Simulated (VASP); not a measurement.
Computed with PBE GGA, VASP's PBE PAW potentials (set 64) (plane waves; VASP).

VASP input:

POSCAR:
```
TiAl
1
    2.8233481733     0.0000000000     0.0000000000
    0.0000000000     2.8233481733     0.0000000000
    0.0000000000     0.0000000000     4.0598172652
Ti Al
1 1
Direct
  0.0000000000   0.0000000000   0.0000000000
  0.5000000000   0.5000000000   0.5000000000
```

**KPOINTS**
```
Automatic mesh
0
Gamma
12 12 8
0 0 0
```

### INCAR
```
PSTRESS = 150   # kbar
ALGO = Normal
EDIFFG = -0.01
ENCUT = 480
IBRION = 2   # conjugate gradients
LMAXMIX = 4   # l cut-off of mixed one-centre charges
EDIFF = 1E-7   # SCF stop (eV)
ISIF = 3
SYSTEM = TiAl
LASPH = .True.
LREAL = .False.   # projection in real space or not
GGA = PE
LWAVE = .False.
ISMEAR = 1
LCHARG = .False.
SIGMA = 0.1
PREC = Accurate
NELM = 100
NSW = 40   # most ionic steps
```

POTCAR, in this order: Ti_sv Al (PBE.64 set). Program: vasp_std.

The run wrote:

OSZICAR:
```
...
DAV:  12    -0.123937305612E+02   -0.24018E-05   -0.26050E-05  3606   0.569E-02    0.116E-02
DAV:  13    -0.123937301969E+02    0.36436E-06   -0.12152E-06  4303   0.108E-02    0.701E-03
DAV:  14    -0.123937303493E+02   -0.15236E-06   -0.65609E-07  3453   0.106E-02    0.107E-03
DAV:  15    -0.123937303635E+02   -0.14215E-07   -0.46164E-08  1799   0.225E-03
   1 F= -.93639159E+01 E0= -.93641219E+01  d E =-.936392E+01
       N       E                     dE             d eps       ncg     rms          rms(c)
DAV:   1    -0.209350166526E+02   -0.85413E+01   -0.20633E+02  3326   0.213E+02    0.256E+01
DAV:   2    -0.120435855395E+02    0.88914E+01   -0.38045E+01  3411   0.942E+01    0.653E+00
DAV:   3    -0.115236674952E+02    0.51992E+00   -0.36012E+00  4258   0.167E+01    0.222E+00
DAV:   4    -0.115682777291E+02   -0.44610E-01   -0.98099E-01  3598   0.796E+00    0.134E+00
DAV:   5    -0.116408020389E+02   -0.72524E-01   -0.10628E-01  4012   0.300E+00    0.746E-01
DAV:   6    -0.117083555042E+02   -0.67553E-01   -0.13716E-01  4633   0.201E+00    0.277E-01
DAV:   7    -0.117084225963E+02   -0.67092E-04   -0.46063E-03  3249   0.537E-01    0.249E-01
DAV:   8    -0.117138957773E+02   -0.54732E-02   -0.11941E-02  3285   0.102E+00    0.178E-01
DAV:   9    -0.117139023694E+02   -0.65921E-05   -0.17765E-03  3458   0.385E-01    0.236E-02
DAV:  10    -0.117139461816E+02   -0.43812E-04   -0.22186E-04  3831   0.128E-01    0.435E-02
DAV:  11    -0.117139437761E+02    0.24055E-05   -0.43853E-05  3509   0.570E-02    0.130E-02
DAV:  12    -0.117139432403E+02    0.53574E-06   -0.21926E-06  4052   0.118E-02    0.629E-03
DAV:  13    -0.117139431288E+02    0.11152E-06   -0.37964E-07  3287   0.519E-03    0.274E-03
DAV:  14    -0.117139430691E+02    0.59657E-07   -0.60212E-08  1685   0.320E-03
   2 F= -.92912056E+01 E0= -.92908056E+01  d E =0.727103E-01
       N       E                     dE             d eps       ncg     rms          rms(c)
DAV:   1    -0.157938431920E+02   -0.40799E+01   -0.68509E+01  3638   0.138E+02    0.185E+01
DAV:   2    -0.128130455369E+02    0.29808E+01   -0.37472E+01  3912   0.739E+01    0.438E+00
DAV:   3    -0.121091563120E+02    0.70389E+00   -0.40066E+00  3746   0.207E+01    0.869E-01
DAV:   4    -0.121719857558E+02   -0.62829E-01   -0.31761E-01  3973   0.366E+00    0.842E-01
DAV:   5    -0.122334458625E+02   -0.61460E-01   -0.97257E-02  4217   0.227E+00    0.899E-01
DAV:   6    -0.122598017659E+02   -0.26356E-01   -0.82066E-02  4434   0.249E+00    0.111E-01
DAV:   7    -0.122601176856E+02   -0.31592E-03   -0.39428E-03  3488   0.649E-01    0.860E-02
DAV:   8    -0.122603620307E+02   -0.24435E-03   -0.75305E-04  3648   0.274E-01    0.295E-02
DAV:   9    -0.122603565877E+02    0.54430E-05   -0.11916E-04  3338   0.105E-01    0.282E-02
DAV:  10    -0.122603673804E+02   -0.10793E-04   -0.40449E-05  3913   0.670E-02    0.124E-03
DAV:  11    -0.122603675766E+02   -0.19620E-06   -0.22681E-06  3708   0.128E-02    0.376E-03
DAV:  12    -0.122603675112E+02    0.65420E-07   -0.66025E-07  3663   0.779E-03
   3 F= -.95231889E+01 E0= -.95233289E+01  d E =-.159273E+00
       N       E                     dE             d eps       ncg     rms          rms(c)
DAV:   1    -0.122552094503E+02    0.51581E-02   -0.24850E-02  3398   0.249E+00    0.317E-01
DAV:   2    -0.122540820895E+02    0.11274E-02   -0.87726E-03  3581   0.121E+00    0.715E-02
DAV:   3    -0.122539498731E+02    0.13222E-03   -0.79174E-04  3532   0.291E-01    0.226E-02
DAV:   4    -0.122539631017E+02   -0.13229E-04   -0.15199E-04  3589   0.919E-02    0.169E-02
DAV:   5    -0.122539809559E+02   -0.17854E-04   -0.21206E-05  4146   0.336E-02    0.870E-03
DAV:   6    -0.122539890831E+02   -0.81272E-05   -0.18793E-05  4652   0.217E-02    0.527E-03
DAV:   7    -0.122539902746E+02   -0.11915E-05   -0.17195E-06  3611   0.125E-02    0.141E-03
DAV:   8    -0.122539901672E+02    0.10740E-06   -0.24963E-07  2831   0.539E-03    0.108E-03
DAV:   9    -0.122539903070E+02   -0.13976E-06   -0.72984E-08  1795   0.274E-03    0.371E-04
DAV:  10    -0.122539903060E+02    0.96406E-09   -0.16559E-08  1549   0.108E-03
   4 F= -.95232987E+01 E0= -.95234326E+01  d E =-.159383E+00
       N       E                     dE             d eps       ncg     rms          rms(c)
DAV:   1    -0.122491357759E+02    0.48545E-02   -0.19741E-02  3395   0.222E+00    0.282E-01
DAV:   2    -0.122482412714E+02    0.89450E-03   -0.69672E-03  3581   0.108E+00    0.636E-02
DAV:   3    -0.122481365873E+02    0.10468E-03   -0.62795E-04  3538   0.259E-01    0.199E-02
DAV:   4    -0.122481474547E+02   -0.10867E-04   -0.12036E-04  3577   0.817E-02    0.151E-02
DAV:   5    -0.122481618951E+02   -0.14440E-04   -0.16963E-05  4134   0.300E-02    0.779E-03
DAV:   6    -0.122481684409E+02   -0.65457E-05   -0.14926E-05  4647   0.194E-02    0.466E-03
DAV:   7    -0.122481694158E+02   -0.97489E-06   -0.13451E-06  3571   0.110E-02    0.121E-03
DAV:   8    -0.122481693257E+02    0.90087E-07   -0.19296E-07  2726   0.472E-03
   5 F= -.95232501E+01 E0= -.95233782E+01  d E =-.159334E+00
       N       E                     dE             d eps       ncg     rms          rms(c)
DAV:   1    -0.122603538784E+02   -0.12184E-01   -0.55238E-02  3695   0.380E+00    0.465E-01
DAV:   2    -0.122579889227E+02    0.23650E-02   -0.19124E-02  3693   0.181E+00    0.108E-01
DAV:   3    -0.122576756303E+02    0.31329E-03   -0.18696E-03  3595   0.437E-01    0.346E-02
DAV:   4    -0.122576999622E+02   -0.24332E-04   -0.34194E-04  3611   0.139E-01    0.255E-02
DAV:   5    -0.122577360780E+02   -0.36116E-04   -0.52732E-05  4058   0.536E-02    0.129E-02
DAV:   6    -0.122577491344E+02   -0.13056E-04   -0.44321E-05  4629   0.332E-02    0.792E-03
DAV:   7    -0.122577497592E+02   -0.62475E-06   -0.37009E-06  3575   0.189E-02    0.260E-03
DAV:   8    -0.122577498760E+02   -0.11678E-06   -0.44895E-07  3187   0.762E-03    0.106E-03
DAV:   9    -0.122577498022E+02    0.73740E-07   -0.66344E-08  1822   0.267E-03
   6 F= -.95232674E+01 E0= -.95234118E+01  d E =-.173396E-04
       N       E                     dE             d eps       ncg     rms          rms(c)
DAV:   1    -0.122539930500E+02    0.37568E-02   -0.11264E-02  3703   0.171E+00    0.209E-01
DAV:   2    -0.122535068673E+02    0.48618E-03   -0.37704E-03  3682   0.808E-01    0.479E-02
DAV:   3    -0.122534478035E+02    0.59064E-04   -0.36032E-04  3616   0.191E-01    0.158E-02
DAV:   4    -0.122534533968E+02   -0.55933E-05   -0.69666E-05  3603   0.638E-02    0.117E-02
DAV:   5    -0.122534617613E+02   -0.83645E-05   -0.10236E-05  4068   0.236E-02    0.572E-03
DAV:   6    -0.122534656075E+02   -0.38462E-05   -0.93186E-06  4678   0.152E-02    0.367E-03
DAV:   7    -0.122534661397E+02   -0.53214E-06   -0.72374E-07  3293   0.860E-03    0.120E-03
DAV:   8    -0.122534660641E+02    0.75551E-07   -0.85032E-08  2002   0.347E-03
   7 F= -.95233072E+01 E0= -.95234444E+01  d E =-.571422E-04
       N       E                     dE             d eps       ncg     rms          rms(c)
DAV:   1    -0.122533615335E+02    0.10461E-03   -0.65435E-06  3652   0.421E-02    0.505E-03
DAV:   2    -0.122533612192E+02    0.31428E-06   -0.22016E-06  3654   0.195E-02    0.116E-03
DAV:   3    -0.122533611903E+02    0.28824E-07   -0.21360E-07  2996   0.462E-03
   8 F= -.95233072E+01 E0= -.95234442E+01  d E =-.571236E-04
       N       E                     dE             d eps       ncg     rms          rms(c)
DAV:   1    -0.122532611501E+02    0.10007E-03   -0.80748E-04  3216   0.478E-01    0.290E-02
DAV:   2    -0.122532484607E+02    0.12689E-04   -0.43486E-05  3160   0.801E-02    0.142E-02
DAV:   3    -0.122532451738E+02    0.32868E-05   -0.52235E-06  3519   0.315E-02    0.564E-03
DAV:   4    -0.122532447002E+02    0.47365E-06   -0.98512E-07  3561   0.123E-02    0.131E-03
DAV:   5    -0.122532446863E+02    0.13896E-07   -0.14487E-07  2580   0.458E-03
   9 F= -.95233002E+01 E0= -.95234420E+01  d E =0.703547E-05
```

**OUTCAR**
```
------------------------ aborting loop because EDIFF is reached ----------------------------------------
  FORCE on cell =-STRESS in cart. coord.  units (eV):
  Direction    XX          YY          ZZ          XY          YZ          ZX
  --------------------------------------------------------------------------------------
  Total        2.7350606      2.7350606      2.7171594      0.0000000      0.0000000      0.0000000
  in kB      150.2811058    150.2811058    149.2975035      0.0000000      0.0000000      0.0000000
  external PRESSURE =      -0.0467617 kB  Pullay stress =     150.0000000 kB
  volume of cell :       29.16
      direct lattice vectors                 reciprocal lattice vectors
     2.727816520  0.000000000  0.000000000     0.366593571  0.000000000  0.000000000
     0.000000000  2.727816520 -0.000000000     0.000000000  0.366593571 -0.000000000
     0.000000000  0.000000000  3.918707386     0.000000000  0.000000000  0.255186188
 POSITION                                       TOTAL-FORCE (eV/Angst)
 -----------------------------------------------------------------------------------
      0.00000      0.00000     -0.00000         0.000000     -0.000000      0.000000
      1.36391      1.36391      1.95935         0.000000      0.000000      0.000000
 -----------------------------------------------------------------------------------
    total drift:                               -0.000000      0.000000     -0.000000
  FREE ENERGIE OF THE ION-ELECTRON SYSTEM (eV)
  ---------------------------------------------------
  free  energy   TOTEN  =       -12.2532446863 eV

  energy  without entropy=      -12.2536702452  energy(sigma->0) =      -12.25338654
  enthalpy is  TOTEN    =        -9.5233001575 eV   P V=        2.7299445288

 reached required accuracy - stopping structural energy minimisation
```
(Selected blocks of OUTCAR.)

### CONTCAR
```
TiAl
   1.00000000000000
     2.7278165200030182    0.0000000000000000    0.0000000000000000
     0.0000000000000000    2.7278165200030182   -0.0000000000000000
     0.0000000000000000    0.0000000000000000    3.9187073855266905
  Ti              Al
     1     1
Direct
     0.0000000000000000    0.0000000000000000    0.0000000000000000
     0.5000000000000000    0.5000000000000000    0.5000000000000000
```

Energy and stress use the plane-wave basis of the starting cell.

The compound is TiAl in the L1_0 structure. This run relaxes it under an external pressure of 15 GPa. Symmetry was kept, so distortions that lower it aren't found. The electron count is odd and the run is not spin-polarised, which forces a metal.
